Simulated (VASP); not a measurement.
# LuSi2Os2 (P1) in VASP: notebook

One crystal, LuSi2Os2, is run at these levels: PBE; tasks: single point.

All numbers are computed with VASP 6.6.1; they aren't measurements. Logs are shortened: lines on timing, memory, paths and dates and some standing lists are left out, and cuts for length are marked.

### 1 Starting point

The typed cell holds 10 atoms: a = 5.740 Å, b = 4.114 Å, c = 7.724 Å, α = 72.78°, β = 105.23°, γ = 110.42°.

The cell was built by a generator and needn't be a form met in nature.

### 2 Single point, PBE

INCAR

```
SYSTEM = LuSi2Os2
PREC     = Accurate       ! precision mode
ENCUT    = 520            ! plane-wave cutoff, eV
EDIFF    = 1E-6           ! SCF threshold, eV
ISMEAR   = 1              ! smearing method
SIGMA    = 0.15           ! smearing width, eV
LREAL    = .FALSE.        ! projectors in reciprocal space
LASPH    = .TRUE.         ! aspherical terms in the spheres
NELM     = 100            ! most SCF steps
ALGO     = Normal         ! electronic algorithm
ISIF     = 2              ! what is computed and relaxed
LWAVE    = .FALSE.        ! write WAVECAR
LCHARG   = .FALSE.        ! write CHGCAR
GGA      = PE             ! functional
NBANDS   = 60             ! bands
```

KPOINTS

```
regular mesh
0
G
  3 4 2
  0 0 0
```

POSCAR

```
LuSi2Os2
1.0
   -2.0320030000      2.3196720000      4.8412000000
    4.1133590000      0.0708350000     -0.0092440000
    2.1736740000      5.9909530000     -4.3636510000
Os Lu Si
4 2 4
Direct
    0.1354933115      0.2581579543      0.6294464905
    0.6159473464      0.2732644809      0.1173004525
    0.3757479920      0.7347420037      0.8844014390
    0.8902036019      0.7603299838      0.3764811134
    0.9998903190      0.9863144125      0.0128072850
    0.4917635426      0.0082456389      0.4894803548
    0.0787227999      0.4003514449      0.3124257577
    0.5816477391      0.3927554394      0.8221029599
    0.4553419065      0.6594460194      0.1857030543
    0.9311270817      0.6126452262      0.6884989509
```

Potentials or basis: VASP PAW PBE potentials, release 64 (Os, Lu, Si).

Run with:

```sh
$ cat potpaw_PBE.64/Os/POTCAR potpaw_PBE.64/Lu/POTCAR potpaw_PBE.64/Si/POTCAR > POTCAR
$ mpirun -np 1 vasp_std > vasp.out
```

OUTCAR:

```text
SYSTEM = LuSi2Os2
   PREC = Accurate
   ENCUT = 520
   EDIFF = 1E-6
   ISMEAR = 1
   LREAL = .FALSE.
   LASPH = .TRUE.
   NELM = 100
   ISIF = 2
   GGA = PE

 ion  position               nearest neighbor table
   1  0.135  0.258  0.629-   7 2.30  10 2.36  10 2.45   8 2.56   4 2.87   3 2.92   3 2.93   4 2.98
                             5 3.04   6 3.11   6 3.11   6 3.43
   2  0.616  0.273  0.117-   8 2.16   9 2.31   9 2.33   7 2.64   3 2.69   6 2.94   3 3.00   4 3.00
                             4 3.02   5 3.02   5 3.20   5 3.27
   3  0.376  0.735  0.884-   9 2.20   8 2.34   8 2.50  10 2.57   2 2.69   1 2.92   1 2.93   2 3.00
                             6 3.09   5 3.13   5 3.16   5 3.32
   4  0.890  0.760  0.376-  10 2.27   7 2.33   7 2.42   9 2.51   5 2.85   1 2.87   1 2.98   2 3.00
                             2 3.02   6 3.17   6 3.20   6 3.20
   5  1.000  0.986  0.013-   4 2.85   7 2.88   2 3.02   1 3.04  10 3.07   7 3.12   3 3.13   9 3.16
                             3 3.16   8 3.17  10 3.18   8 3.20   2 3.20   2 3.27   3 3.32   9 3.40
   6  0.492  0.008  0.489-   2 2.94   9 3.02   9 3.02   3 3.09   8 3.11   1 3.11   1 3.11   7 3.12
                             7 3.15   4 3.17   4 3.20   4 3.20   8 3.24  10 3.27  10 3.28   1 3.43
   7  0.079  0.400  0.312-   1 2.30   4 2.33   9 2.38   4 2.42   2 2.64   5 2.88   5 3.12   6 3.12
                             6 3.15
   8  0.582  0.393  0.822-   2 2.16  10 2.28   3 2.34   3 2.50   1 2.56   6 3.11   5 3.17   5 3.20
                             6 3.24
   9  0.455  0.659  0.186-   3 2.20   2 2.31   2 2.33   7 2.38   4 2.51   6 3.02   6 3.02   5 3.16
                             5 3.40   5 3.40
  10  0.931  0.613  0.688-   4 2.27   8 2.28   1 2.36   1 2.45   3 2.57   5 3.07   5 3.18   6 3.27
                             6 3.28

  LATTYP: Found a triclinic cell.
 ALAT       =     5.7399592176
 B/A-ratio  =     1.7205304311
 C/A-ratio  =     0.7167262169
 COS(alpha) =     0.0177160062
 COS(beta)  =     0.3488934697
 COS(gamma) =     0.6413075736

  Lattice vectors:

 A1 = (   2.0320030000,  -2.3196720000,  -4.8412000000)
 A2 = (   0.0923180000,   3.6004460000,  -9.1956070000)
 A3 = (   4.1133590000,   0.0708350000,  -0.0092440000)

Analysis of symmetry for initial positions (statically):
=====================================================================
 Subroutine PRICEL returns:
 Original cell was already a primitive cell.

 Routine SETGRP: Setting up the symmetry group for a
 triclinic supercell.

 Subroutine GETGRP returns: Found  1 space group operations
 (whereof  1 operations were pure point group operations)
 out of a pool of  2 trial point group operations.

The static configuration has the point symmetry C_1 .

Analysis of symmetry for dynamics (positions and initial velocities):
=====================================================================
 Subroutine PRICEL returns:
 Original cell was already a primitive cell.

 Routine SETGRP: Setting up the symmetry group for a
 triclinic supercell.

 Subroutine GETGRP returns: Found  1 space group operations
 (whereof  1 operations were pure point group operations)
 out of a pool of  2 trial point group operations.

The dynamic configuration has the point symmetry C_1 .

 Subroutine INISYM returns: Found  1 space group operations
 (whereof  1 operations are pure point group operations),
 and found     1 'primitive' translations

----------------------------------------------------------------------------------------

                                     Primitive cell

  volume of cell :     160.6613

  direct lattice vectors                    reciprocal lattice vectors
    -2.032003000  2.319672000  4.841200000    -0.001579215  0.111596040  0.152426014
     4.113359000  0.070835000 -0.009244000     0.243528654 -0.010308881  0.107156114
     2.173674000  5.990953000 -4.363651000    -0.002267935  0.123830720 -0.060285694

  length of vectors
     5.739959218  4.113979255  7.723847911     0.188917601  0.266260983  0.137744530

  position of ions in fractional coordinates (direct lattice)
     0.135493311  0.258157954  0.629446491
     0.615947346  0.273264481  0.117300452
     0.375747992  0.734742004  0.884401439
     0.890203602  0.760329984  0.376481113
     0.999890319  0.986314413  0.012807285
     0.491763543  0.008245639  0.489480355
     0.078722800  0.400351445  0.312425758
     0.581647739  0.392755439  0.822102960
     0.455341907  0.659446019  0.185703054
     0.931127082  0.612645226  0.688498951

  ion indices of the primitive-cell ions
   primitive index   ion index
                 1           1
                 2           2
                 3           3
                 4           4
                 5           5
                 6           6
                 7           7
                 8           8
                 9           9
                10          10

[... 75 lines left out ...]
   ISMEAR =     1;   SIGMA  =   0.15  broadening in eV -4-tet -1-fermi 0-gaus
   EFERMI_NEDOS =   21; number of points for ismear=-14 and -15
   IALGO  =     38    algorithm
   IMIX   =      4    mixing-type and parameters
     AMIX     =   0.40;   BMIX     =  1.00
     AMIX_MAG =   1.60;   BMIX_MAG =  1.00
  volume/ion in A,a.u.               =      16.07       108.42
  Fermi-wavevector in a.u.,A,eV,Ry     =   1.388395  2.623686 26.227146  1.927641
  Thomas-Fermi vector in A             =   2.512525
   LORBIT       =      0    0 simple, 1 ext, 2 COOP (PROOUT), +10 PAW based schemes
   GGA     = PE    functional components
   LHFCALC =     F    Hartree Fock is set to
   AEXX    =    0.0000 exact exchange contribution
   IVDW    =     0    specifies the selected vdW correction
   LEPSILON=     F    determine dielectric tensor
   LRPA    =     F    only Hartree local field effects (RPA)
 non-spin polarized calculation
 Methfessel and Paxton  Order N= 1 SIGMA  =   0.15
  energy-cutoff  :      520.00
  volume of cell :      160.66
 maximum number of plane-waves:      4342
 NGX is ok and might be reduce to    48
   NGX = 21   NGY = 15   NGZ = 29

 number of electron      98.0000000 magnetization

 Free energy of the ion-electron system (eV)
  ---------------------------------------------------
  ext. energy  EPLUGINS =         0.00000000
  ---------------------------------------------------
  free energy    TOTEN  =       -80.52927940 eV

  energy without entropy =      -80.52358650  energy(sigma->0) =      -80.52738177

 E-fermi :   7.2161     XC(G=0): -12.2521

 val. band max:        7.2013574058   @ k =   0.3333   0.5000  -0.0000
 cond. band min:       7.2196208816   @ k =  -0.0000   0.2500   0.5000
 fundamental gap:      0.0182634758
 Fermi energy:         7.2161338518

 k-point     1 :       0.0000    0.0000    0.0000
  band No.  band energies     occupation
      1     -48.6759      2.00000
      2     -48.6176      2.00000
      3     -19.4284      2.00000
      4     -19.3726      2.00000
      5     -19.3649      2.00000
      6     -19.3291      2.00000
[... 52 lines left out ...]
     59      11.1581      0.00000
     60      11.3318      0.00000

 k-point     2 :       0.3333   -0.0000   -0.0000
  band No.  band energies     occupation
      1     -48.6758      2.00000
      2     -48.6175      2.00000
      3     -19.4228      2.00000
      4     -19.3737      2.00000
      5     -19.3683      2.00000
      6     -19.3299      2.00000
[... 52 lines left out ...]
     59      11.2035      0.00000
     60      11.9744      0.00000

 k-point     3 :       0.0000    0.2500   -0.0000
  band No.  band energies     occupation
      1     -48.6755      2.00000
      2     -48.6172      2.00000
      3     -19.4249      2.00000
      4     -19.3967      2.00000
      5     -19.3741      2.00000
      6     -19.3437      2.00000
[... 682 lines left out ...]
     59      11.4267      0.00000
     60      11.7415      0.00000

 k-point    14 :       0.3333    0.5000    0.5000
  band No.  band energies     occupation
      1     -48.6751      2.00000
      2     -48.6168      2.00000
      3     -19.4238      2.00000
      4     -19.4181      2.00000
      5     -19.3925      2.00000
      6     -19.3484      2.00000
[... 52 lines left out ...]
     59      11.5020      0.00000
     60      11.9100      0.00000

------------------------ aborting loop because EDIFF is reached ----------------------------------------

  FORCE on cell =-STRESS in cart. coord.  units (eV):
  Direction    XX          YY          ZZ          XY          YZ          ZX
  --------------------------------------------------------------------------------------
  -------------------------------------------------------------------------------------
  Total        6.8592663     11.6643269     11.0956534     -4.1072015    -17.0369528     -1.8200118
  in kB       68.4032684    116.3211995    110.6501665    -40.9586085   -169.8991120    -18.1498649
  external PRESSURE =      98.4582115 kB  Pullay stress =       0.0000000 kB

 VOLUME and BASIS-vectors are now :
 -----------------------------------------------------------------------------
  energy-cutoff  :      520.00
  volume of cell :      160.66
      direct lattice vectors                 reciprocal lattice vectors
    -2.032003000  2.319672000  4.841200000    -0.001579215  0.111596040  0.152426014
     4.113359000  0.070835000 -0.009244000     0.243528654 -0.010308881  0.107156114
     2.173674000  5.990953000 -4.363651000    -0.002267935  0.123830720 -0.060285694

 POSITION                                       TOTAL-FORCE (eV/Angst)
 -----------------------------------------------------------------------------------
      2.15479      4.10357     -2.09312        -0.685043      1.253637     -0.194917
      0.12740      2.15089      2.46754        -0.757120      4.491717     -0.304418
      4.18114      6.22207     -2.04694         1.691141     -3.561077      0.842985
      2.13696      4.37432      2.65979         0.852366     -1.552813     -0.113070
      2.05312      2.46601      4.77566         0.473922     -0.583881      0.699334
      0.09862      4.07377      0.24473         0.058186      0.658839     -0.146280
      2.16594      2.08270     -0.98590        -0.911618     -0.936020     -0.382724
      2.22062      6.30223     -0.77513        -1.127716     -3.898113      0.391061
      2.19094      2.21549      1.38796        -0.135226      2.436246     -1.508283
      2.12455      6.32807      1.49774         0.541109      1.691465      0.716312
 -----------------------------------------------------------------------------------
    total drift:                               -0.000131      0.000981      0.000033

  FREE ENERGIE OF THE ION-ELECTRON SYSTEM (eV)
  ---------------------------------------------------
  free  energy   TOTEN  =       -80.5292794026 eV

  energy  without entropy=      -80.5235864998  energy(sigma->0) =      -80.52738177
```

Wall time 3.3 min (1 thread of Intel Xeon Platinum 8488C (Sapphire Rapids), shared host); peak memory 0.36 GiB.

What came out:

```
Free energy            : -80.5293 eV
Pressure               : 9.8 GPa
Largest force          : 4.565 eV/Å
Band gap on the k mesh : none (metal or under the smearing width)
```

Forces in eV/Å, atoms in the order of the input:
```
Os  -0.685  1.254 -0.195
Os  -0.757  4.492 -0.304
Os   1.691 -3.561  0.843
Os   0.852 -1.553 -0.113
Lu   0.474 -0.584  0.699
Lu   0.058  0.659 -0.146
Si  -0.912 -0.936 -0.383
Si  -1.128 -3.898  0.391
Si  -0.135  2.436 -1.508
Si   0.541  1.691  0.716
```

Caveat: the k mesh is coarse (spacing up to 0.43 Å⁻¹), so the values aren't converged; forces of over 1 eV/Å show positions far from the minimum, so gaps and moduli don't describe the material at rest. The run has no spin-orbit coupling, so splittings on Lu, Os are missing.

### 3 Single point, PBE

This run uses another cell than the first one, of 16.45 Å³/atom, 1.024 times its volume.

INCAR

```
  PREC = Accurate
  ENCUT = 520
  EDIFF = 1E-7
  ISMEAR = 1
  SIGMA = 0.15
  LREAL = False
  LASPH = True
  NELM = 100
  ALGO = Normal
  ISIF = 2
  LWAVE = False
  LCHARG = False
  GGA = PE
  NBANDS = 60
```

KPOINTS

```
regular mesh
0
Gamma
  3 4 2
```

POSCAR

```
LuSi2Os2
1.0
   -2.0480070000      2.3379410000      4.8793290000
    4.1457560000      0.0713930000     -0.0093170000
    2.1907930000      6.0381380000     -4.3980190000
Os Lu Si
4 2 4
Direct
    0.1331556661      0.2602919457      0.6288859059
    0.6187696428      0.2710670573      0.1201709521
    0.3776652869      0.7389814879      0.8765087409
    0.8829205659      0.7584380086      0.3732979678
    1.0029839818      0.9928259249      0.0159623389
    0.4877056546      0.0026611940      0.4875362179
    0.0750543045      0.3915563827      0.3024692512
    0.5665807395      0.3766251088      0.8264945688
    0.4582889586      0.6503730349      0.2059218209
    0.9421063456      0.6156126013      0.7087957443
```

Potentials or basis: VASP PAW PBE potentials, release 64 (Os, Lu, Si).

Run with:

```sh
$ cat potpaw_PBE.64/Os/POTCAR potpaw_PBE.64/Lu/POTCAR potpaw_PBE.64/Si/POTCAR > POTCAR
$ mpirun -np 1 vasp_std > vasp.out
```

Run time: 3.6 min. Hardware: 1 thread of Intel Xeon Platinum 8488C (Sapphire Rapids), shared host; peak memory 0.37 GiB.

The run converged. Its results:

* Free energy: -81.0073 eV
* Pressure: 2.7 GPa
* Largest force: 4.263 eV/Å
* Band gap on the k mesh: none (metal or under the smearing width)

Forces on the atoms (eV/Å):
```
Os  -0.383  0.365 -0.228
Os  -0.351  3.993 -0.860
Os   1.610 -0.327 -0.730
Os   0.130  0.606 -0.334
Lu   0.231 -0.570  0.664
Lu   0.114  0.969 -0.339
Si  -0.163 -0.057 -1.701
Si  -1.070 -3.863  1.452
Si  -0.384 -0.626  0.715
Si   0.267 -0.489  1.362
```

Stress tensor (GPa, compression positive):
```
  1.47  -3.33  -0.49
 -3.33   1.90 -11.09
 -0.49 -11.09   4.83
```

Levels at points of the mesh, in eV from the Fermi level:
```csv
k point,band 47,band 48,band 49,band 50,band 51,band 52
"(0.00, 0.00, 0.00)",-0.41,-0.24,-0.19,0.11,0.55,0.73
"(0.00, 0.50, 0.00)",-0.86,-0.59,-0.40,-0.24,-0.11,0.89
"(0.00, 0.00, 0.50)",-0.72,-0.55,-0.05,0.06,0.70,1.01
"(0.00, 0.50, 0.50)",-0.99,-0.96,-0.15,-0.04,0.77,0.85
```

Caveat: the k mesh is coarse (spacing up to 0.43 Å⁻¹), so the values aren't converged; forces of over 1 eV/Å show positions far from the minimum, so gaps and moduli don't describe the material at rest.

### 4 Single point, PBE

This run uses another cell than the first one, of 16.83 Å³/atom, 1.048 times its volume.

INCAR

```
SYSTEM = LuSi2Os2
PREC     = Accurate       ! precision mode
ENCUT    = 520            ! plane-wave cutoff, eV
EDIFF    = 1E-7           ! SCF threshold, eV
ISMEAR   = 1              ! smearing method
SIGMA    = 0.15           ! smearing width, eV
LREAL    = .FALSE.        ! projectors in reciprocal space
LASPH    = .TRUE.         ! aspherical terms in the spheres
NELM     = 100            ! most SCF steps
ALGO     = Normal         ! electronic algorithm
ISIF     = 2              ! what is computed and relaxed
LWAVE    = .FALSE.        ! write WAVECAR
LCHARG   = .FALSE.        ! write CHGCAR
GGA      = PE             ! functional
NBANDS   = 60             ! bands
```

KPOINTS

```
Automatic mesh
0
G
  3 4 2
  0 0 0
```

POSCAR

```
LuSi2Os2
1.0
   -2.0638720000      2.3560530000      4.9171270000
    4.1778720000      0.0719460000     -0.0093890000
    2.2077650000      6.0849130000     -4.4320890000
Os Lu Si
4 2 4
Direct
    0.1295715629      0.2594306951      0.6288585440
    0.6192206844      0.2671666266      0.1231228251
    0.3801226894      0.7405439539      0.8699873970
    0.8772826919      0.7593283647      0.3712263172
    1.0052672498      0.9987755349      0.0197510097
    0.4870335804     -0.0032832032      0.4868198256
    0.0659604294      0.3741519056      0.2964351338
    0.5460141370      0.3578566206      0.8142805661
    0.4572054308      0.6403099415      0.2168172386
    0.9502621185      0.6179591172      0.7214161317
```

Run with:

```sh
$ cat potpaw_PBE.64/Os/POTCAR potpaw_PBE.64/Lu/POTCAR potpaw_PBE.64/Si/POTCAR > POTCAR
$ mpirun -np 1 vasp_std > vasp.out
```

Wall time 3.8 min (1 thread of Intel Xeon Platinum 8488C (Sapphire Rapids), shared host); peak memory 0.37 GiB.

Results (log left out):

- Free energy: -81.0159 eV
- Pressure: -2.3 GPa
- Largest force: 2.245 eV/Å
- Band gap on the k mesh: none (metal or under the smearing width)

Forces on the atoms (eV/Å):
```
Os  -0.196 -0.361 -0.406
Os  -0.272  1.693 -0.230
Os   0.848  0.872 -1.191
Os  -0.715  1.401 -0.379
Lu  -0.103 -0.608  0.640
Lu   0.157  0.934 -0.418
Si   0.787  0.464 -1.914
Si  -0.330 -1.330  1.058
Si  -0.287 -1.639  1.507
Si   0.113 -1.426  1.333
```

Stress tensor (GPa, compression positive):
```
-1.68 -2.62  0.92
-2.62 -4.77 -6.40
 0.92 -6.40 -0.34
```

Levels at points of the mesh, in eV from the Fermi level:
```
           k point  band 46  band 47  band 48  band 49  band 50  band 51  band 52  band 53
(0.00, 0.00, 0.00)    -0.92    -0.40    -0.25    -0.14     0.19     0.54     0.80     2.09
(0.00, 0.50, 0.00)    -0.91    -0.85    -0.57    -0.35    -0.16    -0.09     0.77     1.94
(0.00, 0.00, 0.50)    -0.78    -0.58    -0.42    -0.14    -0.03     0.63     1.03     1.20
(0.00, 0.50, 0.50)    -1.24    -0.95    -0.90    -0.15    -0.06     0.81     0.82     2.14
```

Caveat: the k mesh is coarse (spacing up to 0.43 Å⁻¹), so the values aren't converged; forces of over 1 eV/Å show positions far from the minimum, so gaps and moduli don't describe the material at rest. The run has no spin-orbit coupling, so splittings on Lu, Os are missing.

### 5 Summary

```tsv
cell	gap on the mesh (eV)	pressure (GPa)	largest force (eV/Å)
P1, 16.07 Å³/atom	none	9.8	4.57
P1, 16.45 Å³/atom	none	2.7	4.26
P1, 16.83 Å³/atom	none	-2.3	2.24
```

Alike in all rows: task single point; level PBE; potentials or basis VASP PAW PBE potentials, release 64 (Os, Lu, Si); no spin polarisation; k mesh 3 × 4 × 2; cutoff (eV) 520; smearing methfessel-paxton 0.15 eV; the mesh is coarse, so values aren't converged.

Caveats: all runs use coarse meshes; forces of over 1 eV/Å show positions far from the minimum, so gaps and moduli don't describe the material at rest.

Total energies depend on the potentials used, so only differences within one code and one set of settings carry meaning.
